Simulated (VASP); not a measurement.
Level of theory: revPBE GGA, VASP's PBE PAW potentials (set 64) (plane waves; VASP 6.6.1).

Input for VASP

**INCAR**
```
! general
SYSTEM   =  TaC
PREC     =  Accurate
ENCUT    =  520
LREAL    =  .FALSE.
LASPH    =  .TRUE.
ICHARG   =  11

! electronic loop
EDIFF    =  1E-7
NELM     =  100
ALGO     =  Normal
LMAXMIX  =  6

! smearing
ISMEAR   =  0
SIGMA    =  0.05

! functional
GGA      =  RE

! output
LWAVE    =  .FALSE.
LCHARG   =  .FALSE.
LORBIT   =  11
```

**KPOINTS**
```
k-points along high-symmetry lines
15
Line-mode
Reciprocal
  0.000000   0.000000   0.000000 ! GAMMA
  0.500000   0.000000   0.500000 ! X

  0.500000   0.000000   0.500000 ! X
  0.625000   0.250000   0.625000 ! U

  0.375000   0.375000   0.750000 ! K
  0.000000   0.000000   0.000000 ! GAMMA

  0.000000   0.000000   0.000000 ! GAMMA
  0.500000   0.500000   0.500000 ! L

  0.500000   0.500000   0.500000 ! L
  0.500000   0.250000   0.750000 ! W

  0.500000   0.250000   0.750000 ! W
  0.500000   0.000000   0.500000 ! X
```

### POSCAR
```
TaC
1
    0.0000000000     2.2464413614     2.2464413614
    2.2464413614     0.0000000000     2.2464413614
    2.2464413614     2.2464413614     0.0000000000
Ta C
1 1
Direct
  0.0000000000   0.0000000000   0.0000000000
  0.5000000000   0.5000000000   0.5000000000
```

POTCAR, in this order: Ta_pv C (PBE.64 set). Program: vasp_std. Read from the step before: CHGCAR.

Output of the run:

File OSZICAR:
```
       N       E                     dE             d eps       ncg     rms          rms(c)
DAV:   1     0.815577047255E+02    0.81558E+02   -0.84840E+03  1980   0.133E+03
DAV:   2    -0.154452190160E+02   -0.97003E+02   -0.92840E+02  2268   0.312E+02
DAV:   3    -0.184183320628E+02   -0.29731E+01   -0.28127E+01  2542   0.471E+01
DAV:   4    -0.184911897560E+02   -0.72858E-01   -0.69537E-01  2333   0.559E+00
DAV:   5    -0.184929209649E+02   -0.17312E-02   -0.17022E-02  2599   0.614E-01
DAV:   6    -0.184929736973E+02   -0.52732E-04   -0.52728E-04  2389   0.822E-02
DAV:   7    -0.184929745950E+02   -0.89775E-06   -0.89789E-06  2626   0.116E-02
DAV:   8    -0.184929746282E+02   -0.33113E-07   -0.33136E-07  1971   0.179E-03
   1 F= -.18492975E+02 E0= -.18492474E+02  d E =-.100193E-02
```

### OUTCAR
```
 val. band max:        7.5373867764   @ k =   0.0357   0.0357   0.0357

 cond. band min:       7.5802019592   @ k =   0.5000   0.1250   0.6250



 k-point     1 :       0.0000    0.0000    0.0000
  band No.  band energies     occupation
      1     -26.9562      2.00000
      2     -26.9562      2.00000
      3     -26.9562      2.00000
      4      -6.4639      2.00000
      5       6.9369      2.00000
      6       6.9369      2.00000
      7       6.9369      2.00000
      8       7.7498      0.00000
      9       7.7498      0.00000
     10       7.7498      0.00000
     11       8.8441      0.00000

 k-point     2 :       0.0357    0.0000    0.0357
  band No.  band energies     occupation
      1     -26.9642      2.00000
      2     -26.9590      2.00000
      3     -26.9590      2.00000
      4      -6.4175      2.00000
      5       6.7665      2.00000
      6       6.7665      2.00000
      7       6.8775      2.00000
      8       7.0606      2.00000
      9       7.9834      0.00000
     10       7.9834      0.00000
     11       8.8639      0.00000

 k-point     3 :       0.0714    0.0000    0.0714
  band No.  band energies     occupation
      1     -26.9878      2.00000
      2     -26.9675      2.00000
      3     -26.9675      2.00000
      4      -6.2811      2.00000
      5       6.0484      2.00000
      6       6.4818      2.00000
      7       6.4818      2.00000
      8       6.7081      2.00000
      9       8.4546      0.00000
     10       8.4546      0.00000
     11       8.9228      0.00000

 k-point     4 :       0.1071    0.0000    0.1071
  band No.  band energies     occupation
      1     -27.0254      2.00000
      2     -26.9810      2.00000
      3     -26.9810      2.00000
      4      -6.0630      2.00000
      5       5.0678      2.00000
      6       6.2273      2.00000
      7       6.2273      2.00000
      8       6.4512      2.00000
      9       9.0101      0.00000
     10       9.0101      0.00000
...
```

The density is held fixed in this step, so its total energy and stress have no physical meaning. Unless said otherwise, spin-orbit coupling is left out, though it shifts the bands of the heavy elements here.

The compound is TaC in the rock salt structure. It was relaxed first. The electron count is odd and the run is not spin-polarised, which forces a metal.
